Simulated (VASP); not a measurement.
# RbAg3 (Pm-3m) in VASP: relaxation of cell and atoms with PBEsol

Aim: the relaxation of cell and atoms of RbAg3 with PBEsol.

All numbers are computed with VASP 6.6.1; they aren't measurements. Logs are shortened: lines on timing, memory, paths and dates and some standing lists are left out, and cuts for length are marked.

### 1 The cell of the first run

Symmetry: Pm-3m, No. 221, cubic system. Conventional cell: a = 4.496 Å, b = 4.496 Å, c = 4.496 Å, α = 90.00°, β = 90.00°, γ = 90.00°. Within 4.2 Å of Rb (site symmetry m-3m) lie 12 Ag at 3.18 Å. Within 4.2 Å of Ag (site symmetry 4/mmm) lie 4 Rb at 3.18 Å and 8 Ag at 3.18 Å.

### 2 Relaxation of cell and atoms, PBEsol

Input file INCAR:

```
SYSTEM = RbAg3
PREC = Accurate ; ENCUT = 500
EDIFF = 1E-7 ; ISMEAR = 0
SIGMA = 0.1 ; LREAL = .False.
LASPH = .True. ; NELM = 120
ALGO = Normal ; ISIF = 3
LWAVE = .False. ; LCHARG = .False.
GGA = PS ; IBRION = 2
NSW = 60 ; EDIFFG = -0.02
GGA_COMPAT = .False. ; NELMIN = 4
```

Input file KPOINTS:

```
regular mesh
0
Gamma
  5 5 5
  0 0 0
```

Input file POSCAR:

```
RbAg3
1.0
    4.4963123218      0.0000000000      0.0000000000
    0.0000000000      4.4963123218      0.0000000000
    0.0000000000      0.0000000000      4.4963123218
Rb Ag
1 3
Direct
    0.0000000000      0.0000000000      0.0000000000
    0.0000000000      0.5000000000      0.5000000000
    0.5000000000      0.0000000000      0.5000000000
    0.5000000000      0.5000000000      0.0000000000
```

Potentials or basis: VASP PAW PBE potentials, release 64 (Rb_sv, Ag).

Run with:

```console
$ cat potpaw_PBE.64/Rb_sv/POTCAR potpaw_PBE.64/Ag/POTCAR > POTCAR
$ mpirun -np 1 vasp_std > vasp.out
```

OUTCAR:

```text
SYSTEM = RbAg3
   PREC = Accurate
   ENCUT = 500
   EDIFF = 1E-7
   ISMEAR = 0
   LREAL = .False.
   LASPH = .True.
   NELM = 120
   ISIF = 3
   GGA = PS
   IBRION = 2
   NSW = 60
   EDIFFG = -0.02
   NELMIN = 4

 ion  position               nearest neighbor table
   1  0.000  0.000  0.000-   2 3.18   3 3.18   4 3.18   2 3.18   3 3.18   2 3.18   4 3.18   2 3.18
                             3 3.18   4 3.18   3 3.18   4 3.18
   2  0.000  0.500  0.500-   1 3.18   3 3.18   4 3.18   1 3.18   4 3.18   1 3.18   3 3.18   1 3.18
                             3 3.18   4 3.18   4 3.18   3 3.18
   3  0.500  0.000  0.500-   1 3.18   2 3.18   4 3.18   1 3.18   4 3.18   2 3.18   4 3.18   4 3.18
                             1 3.18   2 3.18   1 3.18   2 3.18
   4  0.500  0.500  0.000-   1 3.18   2 3.18   3 3.18   2 3.18   3 3.18   1 3.18   3 3.18   3 3.18
                             1 3.18   2 3.18   2 3.18   1 3.18

  LATTYP: Found a simple cubic cell.
 ALAT       =     4.4963123218

  Lattice vectors:

 A1 = (   4.4963123218,   0.0000000000,   0.0000000000)
 A2 = (   0.0000000000,   4.4963123218,   0.0000000000)
 A3 = (   0.0000000000,   0.0000000000,   4.4963123218)

Analysis of symmetry for initial positions (statically):
=====================================================================
 Subroutine PRICEL returns:
 Original cell was already a primitive cell.

 Routine SETGRP: Setting up the symmetry group for a
 simple cubic supercell.

 Subroutine GETGRP returns: Found 48 space group operations
 (whereof 48 operations were pure point group operations)
 out of a pool of 48 trial point group operations.

The static configuration has the point symmetry O_h .

Analysis of symmetry for dynamics (positions and initial velocities):
=====================================================================
 Subroutine PRICEL returns:
 Original cell was already a primitive cell.

 Routine SETGRP: Setting up the symmetry group for a
 simple cubic supercell.

 Subroutine GETGRP returns: Found 48 space group operations
 (whereof 48 operations were pure point group operations)
 out of a pool of 48 trial point group operations.

The dynamic configuration has the point symmetry O_h .

 Subroutine INISYM returns: Found 48 space group operations
 (whereof 48 operations are pure point group operations),
 and found     1 'primitive' translations

----------------------------------------------------------------------------------------

                                     Primitive cell

  volume of cell :      90.9012

  direct lattice vectors                    reciprocal lattice vectors
     4.496312322  0.000000000  0.000000000     0.222404479  0.000000000  0.000000000
     0.000000000  4.496312322  0.000000000     0.000000000  0.222404479  0.000000000
     0.000000000  0.000000000  4.496312322     0.000000000  0.000000000  0.222404479

  length of vectors
     4.496312322  4.496312322  4.496312322     0.222404479  0.222404479  0.222404479

  position of ions in fractional coordinates (direct lattice)
     0.000000000  0.000000000  0.000000000
     0.000000000  0.500000000  0.500000000
     0.500000000  0.000000000  0.500000000
     0.500000000  0.500000000  0.000000000

  ion indices of the primitive-cell ions
   primitive index   ion index
                 1           1
                 2           2
                 3           3
                 4           4

----------------------------------------------------------------------------------------

 KPOINTS: regular mesh

Automatic generation of k-mesh.
 Grid dimensions read from file:
[... 55 lines left out ...]
   NFREE  =      1    steps in history (QN), initial steepest desc. (CG)
   ISIF   =      3    stress and relaxation
   ISYM   =      2    0-nonsym 1-usesym 2-fastsym
   POTIM  = 0.5000    time-step for ionic-motion
   TEBEG  =    0.0;   TEEND  =   0.0 temperature during run
   PSTRESS=    0.0 pullay stress
   NELECT =      42.0000    total number of electrons
   NUPDOWN=      -1.0000    fix difference up-down
   EMIN   =  10.00;   EMAX   =-10.00  energy-range for DOS
   EFERMI =   0.00;   METHOD = LEGACY
   ISMEAR =     0;   SIGMA  =   0.10  broadening in eV -4-tet -1-fermi 0-gaus
   EFERMI_NEDOS =   21; number of points for ismear=-14 and -15
   IALGO  =     38    algorithm
   IMIX   =      4    mixing-type and parameters
     AMIX     =   0.40;   BMIX     =  1.00
     AMIX_MAG =   1.60;   BMIX_MAG =  1.00
  volume/ion in A,a.u.               =      22.73       153.36
  Fermi-wavevector in a.u.,A,eV,Ry     =   1.265615  2.391665 21.793542  1.601780
  Thomas-Fermi vector in A             =   2.398858
   LORBIT       =      0    0 simple, 1 ext, 2 COOP (PROOUT), +10 PAW based schemes
   GGA     = PS    functional components
   LHFCALC =     F    Hartree Fock is set to
   AEXX    =    0.0000 exact exchange contribution
   IVDW    =     0    specifies the selected vdW correction
   LEPSILON=     F    determine dielectric tensor
   LRPA    =     F    only Hartree local field effects (RPA)
 conjugate gradient relaxation of ions
 non-spin polarized calculation
 Gauss-broadening in eV      SIGMA  =   0.10
  energy-cutoff  :      500.00
  volume of cell :       90.90
 maximum number of plane-waves:      2325
 NGX is ok and might be reduce to    36
   NGX = 17   NGY = 17   NGZ = 17

--------------------------------------- Ionic step        1  -------------------------------------------

 number of electron      42.0000008 magnetization

 Free energy of the ion-electron system (eV)
  ---------------------------------------------------
  ext. energy  EPLUGINS =         0.00000000
  ---------------------------------------------------
  free energy    TOTEN  =        -8.94640389 eV

  energy without entropy =       -8.94002030  energy(sigma->0) =       -8.94321209

------------------------ aborting loop because EDIFF is reached ----------------------------------------

  FORCE on cell =-STRESS in cart. coord.  units (eV):
  Direction    XX          YY          ZZ          XY          YZ          ZX
  --------------------------------------------------------------------------------------
  -------------------------------------------------------------------------------------
  Total        0.3275286      0.3275286      0.3275286      0.0000000      0.0000000     -0.0000000
  in kB        5.7728516      5.7728516      5.7728516      0.0000000      0.0000000     -0.0000000
  external PRESSURE =       5.7728516 kB  Pullay stress =       0.0000000 kB

 VOLUME and BASIS-vectors are now :
 -----------------------------------------------------------------------------
  energy-cutoff  :      500.00
  volume of cell :       90.90
      direct lattice vectors                 reciprocal lattice vectors
     4.496312322  0.000000000  0.000000000     0.222404479  0.000000000  0.000000000
     0.000000000  4.496312322  0.000000000     0.000000000  0.222404479  0.000000000
     0.000000000  0.000000000  4.496312322     0.000000000  0.000000000  0.222404479

 POSITION                                       TOTAL-FORCE (eV/Angst)
 -----------------------------------------------------------------------------------
      0.00000      0.00000      0.00000         0.000000      0.000000      0.000000
      0.00000      2.24816      2.24816         0.000000      0.000000      0.000000
      2.24816      0.00000      2.24816         0.000000      0.000000      0.000000
      2.24816      2.24816      0.00000         0.000000      0.000000      0.000000
 -----------------------------------------------------------------------------------
    total drift:                                0.000000      0.000000      0.000000

  FREE ENERGIE OF THE ION-ELECTRON SYSTEM (eV)
  ---------------------------------------------------
  free  energy   TOTEN  =        -8.9464038864 eV

  energy  without entropy=       -8.9400202989  energy(sigma->0) =       -8.94321209

--------------------------------------- Ionic step        2  -------------------------------------------

 number of electron      42.0000000 magnetization

 Free energy of the ion-electron system (eV)
  ---------------------------------------------------
  ext. energy  EPLUGINS =         0.00000000
  ---------------------------------------------------
  free energy    TOTEN  =        -8.94874023 eV

  energy without entropy =       -8.94294571  energy(sigma->0) =       -8.94584297

 E-fermi :   5.0726     XC(G=0): -10.6090

 val. band max:        4.9740986016   @ k =   0.4000   0.4000   0.2000
 cond. band min:       5.1426941406   @ k =   0.2000   0.0000   0.0000
 fundamental gap:      0.1685955390
 Fermi energy:         5.0725865954

 k-point     1 :       0.0000    0.0000    0.0000
  band No.  band energies     occupation
      1     -21.8998      2.00000
      2      -6.1734      2.00000
      3      -6.1734      2.00000
      4      -6.1734      2.00000
      5      -0.7877      2.00000
      6      -0.2494      2.00000
[... 269 lines left out ...]
     24       7.1520      0.00000
     25       7.1520      0.00000

------------------------ aborting loop because EDIFF is reached ----------------------------------------

  FORCE on cell =-STRESS in cart. coord.  units (eV):
  Direction    XX          YY          ZZ          XY          YZ          ZX
  --------------------------------------------------------------------------------------
  -------------------------------------------------------------------------------------
  Total        0.0668425      0.0668425      0.0668425      0.0000000      0.0000000     -0.0000000
  in kB        1.1642803      1.1642803      1.1642803      0.0000000      0.0000000     -0.0000000
  external PRESSURE =       1.1642803 kB  Pullay stress =       0.0000000 kB

 VOLUME and BASIS-vectors are now :
 -----------------------------------------------------------------------------
  energy-cutoff  :      500.00
  volume of cell :       91.98
      direct lattice vectors                 reciprocal lattice vectors
     4.514073709  0.000000000 -0.000000000     0.221529391  0.000000000 -0.000000000
     0.000000000  4.514073709  0.000000000    -0.000000000  0.221529391 -0.000000000
     0.000000000  0.000000000  4.514073709     0.000000000 -0.000000000  0.221529391

 POSITION                                       TOTAL-FORCE (eV/Angst)
 -----------------------------------------------------------------------------------
      0.00000      0.00000      0.00000        -0.000000     -0.000000      0.000000
      0.00000      2.25704      2.25704         0.000000      0.000000      0.000000
      2.25704      0.00000      2.25704         0.000000      0.000000      0.000000
      2.25704      2.25704      0.00000        -0.000000     -0.000000      0.000000
 -----------------------------------------------------------------------------------
    total drift:                                0.000000      0.000000      0.000000

  FREE ENERGIE OF THE ION-ELECTRON SYSTEM (eV)
  ---------------------------------------------------
  free  energy   TOTEN  =        -8.9487402287 eV

  energy  without entropy=       -8.9429457136  energy(sigma->0) =       -8.94584297

 reached required accuracy - stopping structural energy minimisation
```

Run time: 51 s. Hardware: 1 thread of Intel Xeon 8481C, shared host; peak memory 0.22 GiB.

What came out:

| Item | Value |
| --- | --- |
| Free energy | -8.9487 eV |
| Relaxed volume | 23.00 Å³/atom |
| Relaxed cell | a = 4.514 Å, b = 4.514 Å, c = 4.514 Å, α = 90.00°, β = 90.00°, γ = 90.00° |
| Space group after relaxing (to 0.1 Å) | Pm-3m (No. 221) |
| Energy gained by relaxing | 0.6 meV/atom |
| Ionic steps | 2 |
| Pressure after relaxing | 0.1 GPa |
| Band gap on the k mesh | zero (bands 21 and 22 overlap by 2.49 eV) |

The path:
```
step  energy change (eV)  largest force (eV/Å)  pressure (GPa)  volume (Å³)
   1              0.0000                0.0000            0.58        90.90
   2             -0.0023                0.0000            0.12        91.98
```

Final structure:
```cif
data_structure
_symmetry_space_group_name_H-M 'P 1'
_symmetry_Int_Tables_number 1
_cell_length_a 4.5141
_cell_length_b 4.5141
_cell_length_c 4.5141
_cell_angle_alpha 90.000
_cell_angle_beta 90.000
_cell_angle_gamma 90.000
_cell_volume 91.98
loop_
_atom_site_label
_atom_site_type_symbol
_atom_site_fract_x
_atom_site_fract_y
_atom_site_fract_z
_atom_site_occupancy
Rb1 Rb 0.00000 0.00000 0.00000 1
Ag1 Ag 0.00000 0.50000 0.50000 1
Ag2 Ag 0.50000 0.00000 0.50000 1
Ag3 Ag 0.50000 0.50000 0.00000 1
```

Levels at points of the mesh, in eV from the Fermi level:
```csv
k point,band 17,band 18,band 19,band 20,band 21,band 22,band 23,band 24
"(0.00, 0.00, 0.00)",-3.69,-3.44,-3.44,-3.44,2.25,2.25,2.43,2.43
```

Caveat: the PAW data sets were made with another functional, which shifts forces and pressure a little.

The gap in the log of VASP goes by the Fermi energy; the results here count the filled bands.